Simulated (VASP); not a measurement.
A convergence study with VASP on VN (space group no. 225 when undisturbed): a few settings are varied, all else stays as given below, so the limit is that of these other settings. One atom is moved off its site, so that forces are finite.

```xyz
2
Lattice="0.0000 2.0804 2.0804 2.0804 0.0000 2.0804 2.0804 2.0804 0.0000" Properties=species:S:1:pos:R:3 pbc="T T T"
V      0.0000     0.0000     0.0500
N      2.0804     2.0804     2.0804
```

Level of theory: PBEsol GGA, VASP's PBE PAW potentials (set 64) (plane waves; VASP). The last row used: 400 eV cut-off, 18×18×18 Γ-centred mesh shifted by (0.5, 0.5, 0.5), Gaussian smearing of 0.10 eV, potentials V_sv N.

| setting | E (eV/atom) | pressure (GPa) | irreducible k-points |
|---|---|---|---|
| 2×2×2 mesh | (withheld) | (withheld) | 3 |
| 3×3×3 mesh | -10.2394 | -22.47 | 10 |
| 4×4×4 mesh | -10.2567 | -23.55 | 20 |
| 5×5×5 mesh | -10.2413 | -23.20 | 39 |
| 6×6×6 mesh | -10.2451 | -23.42 | 63 |
| 7×7×7 mesh | -10.2433 | -23.32 | 100 |
| 8×8×8 mesh | -10.2466 | -23.54 | 144 |
| 9×9×9 mesh | -10.2443 | -23.33 | 205 |
| 10×10×10 mesh | -10.2450 | -23.46 | 275 |
| 11×11×11 mesh | -10.2449 | -23.42 | 366 |
| 12×12×12 mesh | -10.2444 | -23.40 | 468 |
| 13×13×13 mesh | -10.2462 | -23.47 | 595 |
| 14×14×14 mesh | -10.2450 | -23.44 | 735 |
| 16×16×16 mesh | -10.2450 | -23.42 | 1088 |
| 18×18×18 mesh | -10.2449 | -23.43 | 1539 |

Fill in the missing entries.

- 2×2×2 mesh, E (eV/atom): -10.3675
- 2×2×2 mesh, pressure (GPa): -25.20

VASP warned of too few bands at 7×7×7 mesh; 8×8×8 mesh; 9×9×9 mesh; 10×10×10 mesh; 11×11×11 mesh; 12×12×12 mesh; 13×13×13 mesh; 14×14×14 mesh; 16×16×16 mesh; 18×18×18 mesh.

Left out are rungs that failed or repeat a setting and relaxations that didn't move; long series are thinned to 24 rows.

The structure is a typed VN crystal (space group no. 225). The cell was not relaxed at this level, it is distorted from the ideal structure. The run is not spin-polarised, so no magnetic state was tried.
